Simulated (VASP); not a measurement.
## A VASP 6.6.1 single-point calculation on TlPbCl₃

INCAR

```
LCHARG = .FALSE.
LWAVE = .FALSE.
LASPH = .TRUE.
EDIFF = 1E-7
ISPIN = 2
LREAL = .FALSE.
IBRION = -1
NELM = 120
ISIF = 2
SIGMA = 0.02
ISMEAR = -1
PREC = Accurate
MAGMOM = -2 2 -2 2 -2
ENCUT = 520
NBANDS = 32
GGA = PE
BMIX = 3
NSW = 0
```

KPOINTS

```
KPOINTS created by Atomic Simulation Environment
0
Gamma
6 6 6
0 0 0
```

POSCAR

```
Tl Pb Cl
 1.0000000000000000
     5.6256579576679870   -0.0000000000000000    0.0000000000000000
     0.0000000000000000    5.6256579576679870    0.0000000000000000
     0.0000000000000000    0.0000000000000000    5.6256579576679870
 Tl  Pb  Cl
   1   1   3
Cartesian
  0.0000000000000000 -0.0000000000000000  0.0000000000000000
  2.8128289788339940  2.8128289788339940  2.8128289788339940
  2.8128289788339940  2.8128289788339940  0.0000000000000000
  2.8128289788339940 -0.0000000000000000  2.8128289788339940
  0.0000000000000000  2.8128289788339940  2.8128289788339940
```

The recommended PBE PAW datasets give the neutral cell 48 valence electrons.

Command

```
mpirun -np 1 vasp_std
```

OSZICAR

```
N       E                     dE             d eps       ncg     rms          rms(c)
DAV:   1     0.424804121730E+03    0.42480E+03   -0.21829E+04  5120   0.137E+03
DAV:   2     0.351412682309E+02   -0.38966E+03   -0.36542E+03  5792   0.337E+02
DAV:   3    -0.126052985875E+02   -0.47747E+02   -0.46705E+02  6624   0.119E+02
DAV:   4    -0.142409401789E+02   -0.16356E+01   -0.16329E+01  6064   0.262E+01
DAV:   5    -0.143077275392E+02   -0.66787E-01   -0.66779E-01  7240   0.520E+00    0.169E+01
DAV:   6    -0.146578164861E+02   -0.35009E+00   -0.17792E+00  5872   0.839E+00    0.995E+00
DAV:   7    -0.132584661200E+02    0.13994E+01   -0.70994E+00  6296   0.136E+01    0.627E+00
DAV:   8    -0.121388606814E+02    0.11196E+01   -0.11303E+00  6128   0.729E+00    0.376E+00
DAV:   9    -0.134779507640E+02   -0.13391E+01   -0.11198E+00  5664   0.528E+00    0.214E+00
DAV:  10    -0.149547176458E+02   -0.14768E+01   -0.10773E+00  5336   0.434E+00    0.142E+00
...
DAV:  20    -0.164892362089E+02   -0.12894E-04   -0.44858E-05  5904   0.440E-02    0.123E-02
DAV:  21    -0.164892741530E+02   -0.37944E-04   -0.21903E-05  6008   0.279E-02    0.875E-03
DAV:  22    -0.164893017029E+02   -0.27550E-04   -0.17692E-05  5864   0.226E-02    0.571E-03
DAV:  23    -0.164893091057E+02   -0.74028E-05   -0.91010E-06  5912   0.172E-02    0.312E-03
DAV:  24    -0.164893109393E+02   -0.18335E-05   -0.35295E-06  5864   0.113E-02    0.183E-03
DAV:  25    -0.164893114846E+02   -0.54533E-06   -0.11418E-06  5664   0.672E-03    0.118E-03
DAV:  26    -0.164893116665E+02   -0.18185E-06   -0.19170E-07  5424   0.293E-03    0.613E-04
DAV:  27    -0.164893117695E+02   -0.10304E-06   -0.92073E-08  4952   0.213E-03    0.337E-04
DAV:  28    -0.164893118018E+02   -0.32335E-07   -0.31793E-08  4200   0.126E-03
   1 F= -.16489312E+02 E0= -.16489312E+02  d E =-.102010E-11  mag=     0.0000
```

It converged. Results: pressure 0.7 GPa; magnetic moment of the cell 0.00 μB.

On sound settings PBE gives a gap of 1.75 eV on its mesh and a pressure of 0.8 GPa for the intended cell.

The run took about 10 min on one core of a shared host (Intel Xeon Platinum 8488C) and held 0.56 GiB at most.
